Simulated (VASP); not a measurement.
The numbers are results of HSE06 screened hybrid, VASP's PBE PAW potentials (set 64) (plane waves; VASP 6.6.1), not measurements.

The input files of a VASP run:

**INCAR**
```
SYSTEM = CdTe
PREC = Accurate; ENCUT = 300; LREAL = .False.
LASPH = .True.; ISYM = 3
EDIFF = 1E-6; NELM = 100; ALGO = Normal
LMAXMIX = 4
ISMEAR = -1; SIGMA = 0.01
GGA = PE; LHFCALC = .True.; AEXX = 0.25
HFSCREEN = 0.2; PRECFOCK = Fast
ISIF = 2
LWAVE = .False.; LCHARG = .False.
```

### POSCAR
```
CdTe
1
    0.0000000000     3.2821150000     3.2821150000
    3.2821150000     0.0000000000     3.2821150000
    3.2821150000     3.2821150000     0.0000000000
Cd Te
1 1
Direct
  0.0112880000  -0.0043930000  -0.0076680000
  0.2387120000   0.2543930000   0.2576680000
```

**KPOINTS**
```
Automatic mesh
0
Gamma
3 3 3
0 0 0
```

POTCAR, in this order: Cd Te (PBE.64 set). Program: vasp_std.

The resulting files:

### OSZICAR
```
       N       E                     dE             d eps       ncg     rms          rms(c)
DAV:   1    -0.206631943133E+04   -0.20663E+04   -0.66508E+03   380   0.765E+02
DAV:   2    -0.213767788394E+04   -0.71358E+02   -0.69484E+02   434   0.217E+02
DAV:   3    -0.214023444382E+04   -0.25566E+01   -0.25518E+01   439   0.413E+01
DAV:   4    -0.214028927617E+04   -0.54832E-01   -0.54825E-01   483   0.516E+00
DAV:   5    -0.599762645494E+01    0.21343E+04   -0.10942E+01   364   0.400E+01    0.132E+01
DAV:   6    -0.584291248702E+01    0.15471E+00   -0.64305E-01   399   0.635E+00    0.870E+00
DAV:   7    -0.582289291008E+01    0.20020E-01   -0.20763E-01   465   0.306E+00    0.618E+00
DAV:   8    -0.582308328249E+01   -0.19037E-03   -0.20166E-02   419   0.104E+00    0.393E+00
DAV:   9    -0.582158767428E+01    0.14956E-02   -0.15522E-03   444   0.356E-01    0.236E+00
DAV:  10    -0.582092181167E+01    0.66586E-03   -0.39491E-04   462   0.172E-01    0.135E+00
DAV:  11    -0.582077048823E+01    0.15132E-03   -0.22097E-04   467   0.106E-01    0.744E-01
DAV:  12    -0.582076536268E+01    0.51255E-05   -0.82838E-05   494   0.659E-02    0.407E-01
DAV:  13    -0.582078563557E+01   -0.20273E-04   -0.30362E-05   442   0.422E-02    0.226E-01
DAV:  14    -0.582080425302E+01   -0.18617E-04   -0.13107E-05   437   0.277E-02    0.126E-01
DAV:  15    -0.582081684126E+01   -0.12588E-04   -0.57930E-06   434   0.179E-02    0.716E-02
DAV:  16    -0.582082436847E+01   -0.75272E-05   -0.26597E-06   429   0.116E-02    0.412E-02
DAV:  17    -0.582082859799E+01   -0.42295E-05   -0.12394E-06   407   0.764E-03    0.242E-02
DAV:  18    -0.582083088968E+01   -0.22917E-05   -0.60800E-07   317   0.531E-03    0.145E-02
DAV:  19    -0.582083210606E+01   -0.12164E-05   -0.33086E-07   327   0.398E-03    0.893E-03
DAV:  20    -0.582083274006E+01   -0.63400E-06   -0.15690E-07   317   0.275E-03
   1 F= -.58208327E+01 E0= -.58208327E+01  d E =-.292146E-12
```

### OUTCAR
```
------------------------ aborting loop because EDIFF is reached ----------------------------------------
  FORCE on cell =-STRESS in cart. coord.  units (eV):
  Direction    XX          YY          ZZ          XY          YZ          ZX
  --------------------------------------------------------------------------------------
  Total        0.3101661      0.3432186      0.3344158      0.1847271     -0.3861583      0.0495560
  in kB        7.0277049      7.7766041      7.5771522      4.1855243     -8.7495279      1.1228332
  external PRESSURE =       7.4604870 kB  Pullay stress =       0.0000000 kB
  volume of cell :       70.71
      direct lattice vectors                 reciprocal lattice vectors
     0.000000000  3.282115000  3.282115000    -0.152340792  0.152340792  0.152340792
     3.282115000  0.000000000  3.282115000     0.152340792 -0.152340792  0.152340792
     3.282115000  3.282115000  0.000000000     0.152340792  0.152340792 -0.152340792
  FREE ENERGIE OF THE ION-ELECTRON SYSTEM (eV)
  ---------------------------------------------------
  free  energy   TOTEN  =        -5.8208327401 eV

  energy  without entropy=       -5.8208327401  energy(sigma->0) =       -5.82083274

  exchange ACFDT corr.  =         0.00000000  see jH, gK, PRB 81, 115126
```
(Selected blocks of OUTCAR.)

At this cut-off the stress carries a Pulay error, which pulls relaxed volumes low.

The structure comes from a computed database's CdTe entry; how it stands against other phases isn't given here. The cell was not relaxed at this level, atoms are displaced from their ideal sites. The k-mesh is coarse (spacing up to 0.55 per Å, 2π included), so the numbers may not be converged in it.
